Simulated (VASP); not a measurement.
# Si (a cell with a defect) in VASP: relaxation of the atoms with PBE+D3(BJ)

Aim: the relaxation of the atoms of Si (a cell with a defect) with PBE+D3(BJ).

All numbers are computed with VASP 6.6.1; they aren't measurements. Logs are shortened: lines on timing, memory, paths and dates and some standing lists are left out, and cuts for length are marked.

## 1. The cell of the first run

The cell holds a defect, 17 atoms: a = 7.679 Å, b = 7.679 Å, c = 7.679 Å, α = 60.00°, β = 60.00°, γ = 60.00°.

## 2. Relaxation of the atoms, PBE+D3(BJ)

INCAR

```
SYSTEM = Si
  PREC = Accurate
  ENCUT = 450
  EDIFF = 1E-7
  ISMEAR = 0
  SIGMA = 0.05
  LREAL = .False.
  LASPH = .True.
  NELM = 120
  ALGO = Normal
  ISIF = 2
  LWAVE = .False.
  LCHARG = .False.
  GGA = PE
  IVDW = 12
  IBRION = 2
  NSW = 80
  EDIFFG = -0.03
  GGA_COMPAT = .False.
  NELMIN = 4
```

KPOINTS

```
Automatic mesh
0
Gamma
  2 2 2
  0 0 0
```

POSCAR

```
Si
1.0
    0.0000000000      5.4300000000      5.4300000000
    5.4300000000      0.0000000000      5.4300000000
    5.4300000000      5.4300000000      0.0000000000
Si
17
Direct
    0.0000000000      0.0000000000      0.0000000000
    0.1250000000      0.1250000000      0.1250000000
    0.0000000000      0.0000000000      0.5000000000
    0.1250000000      0.1250000000      0.6250000000
    0.0000000000      0.5000000000      0.0000000000
    0.1250000000      0.6250000000      0.1250000000
    0.0000000000      0.5000000000      0.5000000000
    0.1250000000      0.6250000000      0.6250000000
    0.5000000000      0.0000000000      0.0000000000
    0.6250000000      0.1250000000      0.1250000000
    0.5000000000      0.0000000000      0.5000000000
    0.6250000000      0.1250000000      0.6250000000
    0.5000000000      0.5000000000      0.0000000000
    0.6250000000      0.6250000000      0.1250000000
    0.5000000000      0.5000000000      0.5000000000
    0.6250000000      0.6250000000      0.6250000000
    0.7574892000      0.2512289000      0.2567705000
```

Potentials or basis: VASP PAW PBE potentials, release 64 (Si).

On the command line:

```sh
$ cat potpaw_PBE.64/Si/POTCAR > POTCAR
$ mpirun -np 1 vasp_std > vasp.out
```

OUTCAR:

```text
SYSTEM = Si
   PREC = Accurate
   ENCUT = 450
   EDIFF = 1E-7
   ISMEAR = 0
   LREAL = .False.
   LASPH = .True.
   NELM = 120
   ISIF = 2
   GGA = PE
   IVDW = 12
   IBRION = 2
   NSW = 80
   EDIFFG = -0.03
   NELMIN = 4
 IVDW          = 12

 ion  position               nearest neighbor table
   1  0.000  0.000  0.000-   2 2.35   4 2.35   6 2.35  10 2.35  17 2.76
   2  0.125  0.125  0.125-  17 2.31   3 2.35   5 2.35   9 2.35   1 2.35
   3  0.000  0.000  0.500-   2 2.35   4 2.35   8 2.35  12 2.35  17 2.64
   4  0.125  0.125  0.625-   1 2.35   3 2.35   7 2.35  11 2.35
   5  0.000  0.500  0.000-   2 2.35   6 2.35   8 2.35  14 2.35  17 2.67
   6  0.125  0.625  0.125-   1 2.35   5 2.35   7 2.35  13 2.35
   7  0.000  0.500  0.500-   4 2.35   6 2.35   8 2.35  16 2.35
   8  0.125  0.625  0.625-   3 2.35   5 2.35   7 2.35  15 2.35
   9  0.500  0.000  0.000-   2 2.35  10 2.35  12 2.35  14 2.35
  10  0.625  0.125  0.125-   1 2.35   9 2.35  11 2.35  13 2.35  17 2.45
  11  0.500  0.000  0.500-   4 2.35  10 2.35  12 2.35  16 2.35  17 2.76
  12  0.625  0.125  0.625-  17 2.31   9 2.35  11 2.35  15 2.35   3 2.35
  13  0.500  0.500  0.000-   6 2.35  10 2.35  14 2.35  16 2.35  17 2.79
  14  0.625  0.625  0.125-  17 2.35   9 2.35  13 2.35  15 2.35   5 2.35
  15  0.500  0.500  0.500-   8 2.35  12 2.35  14 2.35  16 2.35  17 2.67
  16  0.625  0.625  0.625-   7 2.35  11 2.35  13 2.35  15 2.35
  17  0.757  0.251  0.257-   2 2.31  12 2.31  14 2.35  10 2.45   3 2.64   5 2.67  15 2.67   1 2.76
                            11 2.76  13 2.79

  LATTYP: Found a face centered cubic cell.
 ALAT       =    10.8600000000

  Lattice vectors:

 A1 = (   0.0000000000,   5.4300000000,   5.4300000000)
 A2 = (   5.4300000000,   0.0000000000,   5.4300000000)
 A3 = (   5.4300000000,   5.4300000000,   0.0000000000)

Analysis of symmetry for initial positions (statically):
=====================================================================
 Subroutine PRICEL returns:
 Original cell was already a primitive cell.

 Routine SETGRP: Setting up the symmetry group for a
 face centered cubic supercell.

 Subroutine GETGRP returns: Found  1 space group operations
 (whereof  1 operations were pure point group operations)
 out of a pool of 48 trial point group operations.

The static configuration has the point symmetry C_1 .

Analysis of symmetry for dynamics (positions and initial velocities):
=====================================================================
 Subroutine PRICEL returns:
 Original cell was already a primitive cell.

 Routine SETGRP: Setting up the symmetry group for a
 face centered cubic supercell.

 Subroutine GETGRP returns: Found  1 space group operations
 (whereof  1 operations were pure point group operations)
 out of a pool of 48 trial point group operations.

The dynamic configuration has the point symmetry C_1 .

 Subroutine INISYM returns: Found  1 space group operations
 (whereof  1 operations are pure point group operations),
 and found     1 'primitive' translations

----------------------------------------------------------------------------------------

                                     Primitive cell

  volume of cell :     320.2060

  direct lattice vectors                    reciprocal lattice vectors
     0.000000000  5.430000000  5.430000000    -0.092081031  0.092081031  0.092081031
     5.430000000  0.000000000  5.430000000     0.092081031 -0.092081031  0.092081031
     5.430000000  5.430000000  0.000000000     0.092081031  0.092081031 -0.092081031

  length of vectors
     7.679179644  7.679179644  7.679179644     0.159489025  0.159489025  0.159489025

  position of ions in fractional coordinates (direct lattice)
     0.000000000  0.000000000  0.000000000
     0.125000000  0.125000000  0.125000000
     0.000000000  0.000000000  0.500000000
     0.125000000  0.125000000  0.625000000
     0.000000000  0.500000000  0.000000000
     0.125000000  0.625000000  0.125000000
[... 9 lines left out ...]
     0.625000000  0.625000000  0.625000000
     0.757489200  0.251228900  0.256770500

  ion indices of the primitive-cell ions
   primitive index   ion index
                 1           1
                 2           2
                 3           3
                 4           4
                 5           5
                 6           6
[... 9 lines left out ...]
                16          16
                17          17

----------------------------------------------------------------------------------------

 KPOINTS: Automatic mesh

Automatic generation of k-mesh.
 Grid dimensions read from file:
 generate k-points for:    2    2    2

 Generating k-lattice:

  Cartesian coordinates                     Fractional coordinates (reciprocal lattice)
    -0.046040516  0.046040516  0.046040516     0.500000000  0.000000000  0.000000000
     0.046040516 -0.046040516  0.046040516     0.000000000  0.500000000  0.000000000
     0.046040516  0.046040516 -0.046040516     0.000000000  0.000000000  0.500000000

  Length of vectors
     0.079744512  0.079744512  0.079744512

  Shift w.r.t. Gamma in fractional coordinates (k-lattice)
     0.000000000  0.000000000  0.000000000

 Subroutine IBZKPT returns following result:
 ===========================================

 Found      8 irreducible k-points:

 Following reciprocal coordinates:
            Coordinates               Weight
  0.000000  0.000000  0.000000      1.000000
  0.500000  0.000000  0.000000      1.000000
  0.000000  0.500000  0.000000      1.000000
  0.000000  0.000000  0.500000      1.000000
  0.500000  0.500000  0.500000      1.000000
  0.500000  0.500000  0.000000      1.000000
  0.000000  0.500000  0.500000      1.000000
  0.500000  0.000000  0.500000      1.000000
   k-points           NKPTS =      8   k-points in BZ     NKDIM =      8   number of bands    NBANDS=     43
   number of dos      NEDOS =    301   number of ions     NIONS =     17
   total plane-waves  NPLWV = 157464
   dimension x,y,z NGX =    54 NGY =   54 NGZ =   54
   dimension x,y,z NGXF=   108 NGYF=  108 NGZF=  108
   ions per type =              17
   NGX,Y,Z   is equivalent  to a cutoff of  11.69, 11.69, 11.69 a.u.
   NGXF,Y,Z  is equivalent  to a cutoff of  23.38, 23.38, 23.38 a.u.
 SYSTEM =  Si
   PREC   = accura    normal or accurate (medium, high low for compatibility)
   ISTART =      0    job   : 0-new  1-cont  2-samecut
   ICHARG =      2    charge: 1-file 2-atom 10-const
   ISPIN  =      1    spin polarized calculation?
   LNONCOLLINEAR =      F non collinear calculations
   LSORBIT =      F    spin-orbit coupling
   LASPH  =      T    aspherical Exc in radial PAW
   ENCUT  =  450.0 eV  33.07 Ry    5.75 a.u.  13.28 13.28 13.28*2*pi/ulx,y,z
   NELM   =    120;   NELMIN=  4; NELMDL= -5     # of ELM steps
   EDIFF  = 0.1E-06   stopping-criterion for ELM
   LREAL  =      F    real-space projection
   EDIFFG = -.3E-01   stopping-criterion for IOM
   NSW    =     80    number of steps for IOM
   IBRION =      2    ionic relax: 0-MD 1-quasi-New 2-CG
   NFREE  =      1    steps in history (QN), initial steepest desc. (CG)
   ISIF   =      2    stress and relaxation
   ISYM   =      2    0-nonsym 1-usesym 2-fastsym
   POTIM  = 0.5000    time-step for ionic-motion
   TEBEG  =    0.0;   TEEND  =   0.0 temperature during run
   PSTRESS=    0.0 pullay stress
   NELECT =      68.0000    total number of electrons
   NUPDOWN=      -1.0000    fix difference up-down
   EMIN   =  10.00;   EMAX   =-10.00  energy-range for DOS
   EFERMI =   0.00;   METHOD = LEGACY
   ISMEAR =     0;   SIGMA  =   0.05  broadening in eV -4-tet -1-fermi 0-gaus
   EFERMI_NEDOS =   21; number of points for ismear=-14 and -15
   IALGO  =     38    algorithm
   IMIX   =      4    mixing-type and parameters
     AMIX     =   0.40;   BMIX     =  1.00
     AMIX_MAG =   1.60;   BMIX_MAG =  1.00
  volume/ion in A,a.u.               =      18.84       127.11
  Fermi-wavevector in a.u.,A,eV,Ry     =   0.976715  1.845724 12.979587  0.953973
  Thomas-Fermi vector in A             =   2.107356
   LORBIT       =      0    0 simple, 1 ext, 2 COOP (PROOUT), +10 PAW based schemes
   GGA     = PE    functional components
   LHFCALC =     F    Hartree Fock is set to
   AEXX    =    0.0000 exact exchange contribution
   IVDW    =    12    specifies the selected vdW correction
   LEPSILON=     F    determine dielectric tensor
   LRPA    =     F    only Hartree local field effects (RPA)
 conjugate gradient relaxation of ions
 non-spin polarized calculation
 Gauss-broadening in eV      SIGMA  =   0.05
  energy-cutoff  :      450.00
  volume of cell :      320.21
 maximum number of plane-waves:      6958
 NGX is ok and might be reduce to    54
   NGX = 27   NGY = 27   NGZ = 27

--------------------------------------- Ionic step        1  -------------------------------------------

 number of electron      68.0000003 magnetization

 Free energy of the ion-electron system (eV)
  ---------------------------------------------------
  ext. energy  EPLUGINS =         0.00000000
  ---------------------------------------------------
  free energy    TOTEN  =       -87.82586865 eV

  energy without entropy =      -87.81623489  energy(sigma->0) =      -87.82105177

------------------------ aborting loop because EDIFF is reached ----------------------------------------

 Edisp (eV)   -5.64472

 E8    (eV) :    -2.3351

  FORCE on cell =-STRESS in cart. coord.  units (eV):
  Direction    XX          YY          ZZ          XY          YZ          ZX
  --------------------------------------------------------------------------------------
  -------------------------------------------------------------------------------------
  Total       5.86540     5.90602     5.86895    -0.55778    -0.50290    -0.96084
  in kB      29.34801    29.55124    29.36577    -2.79092    -2.51632    -4.80762
  external pressure =       29.42 kB  Pullay stress =        0.00 kB

 VOLUME and BASIS-vectors are now :
 -----------------------------------------------------------------------------
  energy-cutoff  :      450.00
  volume of cell :      320.21
      direct lattice vectors                 reciprocal lattice vectors
     0.000000000  5.430000000  5.430000000    -0.092081031  0.092081031  0.092081031
     5.430000000  0.000000000  5.430000000     0.092081031 -0.092081031  0.092081031
     5.430000000  5.430000000  0.000000000     0.092081031  0.092081031 -0.092081031
[... 403 lines left out ...]
      6.78359      6.79280      6.79246         0.000706     -0.002913     -0.002655
      2.72735      5.45128      5.44335        -0.008645     -0.013907     -0.009182
 -----------------------------------------------------------------------------------
    total drift:                               -0.000011     -0.000007     -0.000006

  FREE ENERGIE OF THE ION-ELECTRON SYSTEM (eV)
  ---------------------------------------------------
  free  energy   TOTEN  =       -93.6318364624 eV

  energy  without entropy=      -93.6218868220  energy(sigma->0) =      -93.62686164

--------------------------------------- Ionic step        9  -------------------------------------------

 number of electron      68.0000001 magnetization

 Free energy of the ion-electron system (eV)
  ---------------------------------------------------
  ext. energy  EPLUGINS =         0.00000000
  ---------------------------------------------------
  free energy    TOTEN  =       -87.98862386 eV

  energy without entropy =      -87.97866237  energy(sigma->0) =      -87.98364311

 E-fermi :   6.9100     XC(G=0):  -9.6743

 val. band max:        6.6839707302   @ k =   0.0000   0.0000   0.0000
 cond. band min:       6.9256980158   @ k =   0.0000   0.5000   0.5000
 fundamental gap:      0.2417272857
 Fermi energy:         6.9100130932

 k-point     1 :       0.0000    0.0000    0.0000
  band No.  band energies     occupation
      1      -6.3195      2.00000
      2      -3.7737      2.00000
      3      -3.6309      2.00000
      4      -3.6293      2.00000
      5      -3.6237      2.00000
      6      -2.8082      2.00000
[... 387 lines left out ...]
      8.14475      2.74819      5.43010         0.001697      0.005079      0.000872
      4.07730      4.06766      1.36234         0.005109      0.008715      0.005054
      8.14341      5.43131      2.74784         0.006520      0.001242      0.001933
      4.07726      1.36254      4.06769        -0.001839     -0.001796      0.012221
[... 9 lines left out ...]
      6.78268      6.79254      6.79230         0.012939     -0.002799     -0.002882
      2.72569      5.44888      5.44163        -0.005179     -0.015842     -0.006798
 -----------------------------------------------------------------------------------
    total drift:                               -0.000005     -0.000011     -0.000005

  FREE ENERGIE OF THE ION-ELECTRON SYSTEM (eV)
  ---------------------------------------------------
  free  energy   TOTEN  =       -93.6319996622 eV

  energy  without entropy=      -93.6220381687  energy(sigma->0) =      -93.62701892

 reached required accuracy - stopping structural energy minimisation
```

Run time: 11 min. Hardware: 1 thread of Intel Xeon Platinum 8175M at 2.50GHz (Skylake/Cascade Lake), shared host; peak memory 0.43 GiB.

Results:

| Quantity | Value |
| --- | --- |
| Free energy | -93.6320 eV |
| Energy gained by relaxing | 9.5 meV/atom |
| Ionic steps | 9 |
| Pressure after relaxing | 2.4 GPa |
| Largest force after relaxing | 0.022 eV/Å |
| Band gap on the k mesh | zero (bands 34 and 35 overlap by 0.25 eV) |
| Dispersion energy per atom | -0.332 eV |

Forces in eV/Å, atoms in the order of the input:
```
Si   0.008 -0.003 -0.008
Si   0.004 -0.001 -0.001
Si   0.002  0.005  0.001
Si   0.005  0.009  0.005
Si   0.007  0.001  0.002
Si  -0.002 -0.002  0.012
Si   0.005  0.014  0.006
Si  -0.009 -0.006 -0.009
Si   0.002 -0.008  0.000
Si  -0.013 -0.011 -0.013
Si  -0.007 -0.002  0.008
Si  -0.003 -0.002  0.005
Si  -0.002  0.014 -0.001
Si  -0.005  0.008 -0.005
Si   0.001  0.002  0.007
Si   0.013 -0.003 -0.003
Si  -0.005 -0.016 -0.007
```

Step by step:
| step | energy change (eV) | largest force (eV/Å) | pressure (GPa) |
| --- | --- | --- | --- |
| 1 | 0.0000 | 1.1784 | 2.94 |
| 2 | -0.1514 | 0.2465 | 2.40 |
| 3 | -0.1518 | 0.2534 | 2.38 |
| 4 | -0.1583 | 0.1422 | 2.38 |
| 5 | -0.1587 | 0.1354 | 2.38 |
| 6 | -0.1606 | 0.0572 | 2.39 |
| 7 | -0.1608 | 0.0472 | 2.39 |
| 8 | -0.1612 | 0.0347 | 2.39 |
| 9 | -0.1614 | 0.0216 | 2.39 |

Final structure:
```
Si
1.0
     0.00000    5.43000    5.43000
     5.43000    0.00000    5.43000
     5.43000    5.43000    0.00000
Si
17
Direct
  0.00389 0.99707 0.99704
  0.13307 0.12240 0.12255
  0.00309 0.99693 0.50303
  0.12456 0.12633 0.62455
  0.00329 0.50276 0.99695
  0.12458 0.62453 0.12635
  0.99987 0.49998 0.49988
  0.12452 0.62451 0.62452
  0.50171 0.00027 0.00155
  0.62409 0.12391 0.12407
  0.49705 0.99707 0.50385
  0.62261 0.12244 0.63294
  0.49709 0.50358 0.99709
  0.62294 0.63180 0.12293
  0.49695 0.50278 0.50326
  0.62635 0.62453 0.62458
  0.75183 0.25032 0.25165
```

Levels at points of the mesh, in eV from the Fermi level:
| k point | band 30 | band 31 | band 32 | band 33 | band 34 | band 35 | band 36 | band 37 | band 38 | band 39 |
| --- | --- | --- | --- | --- | --- | --- | --- | --- | --- | --- |
| (0.00, 0.00, 0.00) | -1.75 | -0.82 | -0.82 | -0.82 | -0.25 | -0.23 | -0.23 | 0.09 | 0.09 | 0.41 |
| (0.50, 0.00, 0.00) | -1.58 | -1.56 | -1.43 | -1.43 | -0.34 | 0.53 | 0.55 | 0.89 | 0.90 | 1.29 |
| (0.00, 0.50, 0.00) | -1.58 | -1.56 | -1.43 | -1.42 | -0.34 | 0.52 | 0.55 | 0.89 | 0.90 | 1.29 |
| (0.00, 0.00, 0.50) | -1.58 | -1.56 | -1.43 | -1.43 | -0.34 | 0.53 | 0.55 | 0.89 | 0.90 | 1.29 |
| (0.50, 0.50, 0.50) | -1.58 | -1.58 | -1.43 | -1.43 | -0.34 | 0.53 | 0.53 | 0.90 | 0.91 | 1.28 |
| (0.50, 0.50, 0.00) | -2.02 | -2.02 | -1.89 | -0.99 | 0.02 | 0.71 | 1.02 | 1.03 | 1.15 | 1.90 |
| (0.00, 0.50, 0.50) | -2.02 | -2.02 | -1.89 | -0.99 | 0.02 | 0.71 | 1.02 | 1.03 | 1.15 | 1.90 |
| (0.50, 0.00, 0.50) | -2.02 | -2.02 | -1.89 | -0.99 | 0.02 | 0.71 | 1.02 | 1.03 | 1.15 | 1.90 |

Caveat: the k points lie up to 0.50 Å⁻¹ apart.

The gap in the log of VASP goes by the Fermi energy; the results here count the filled bands.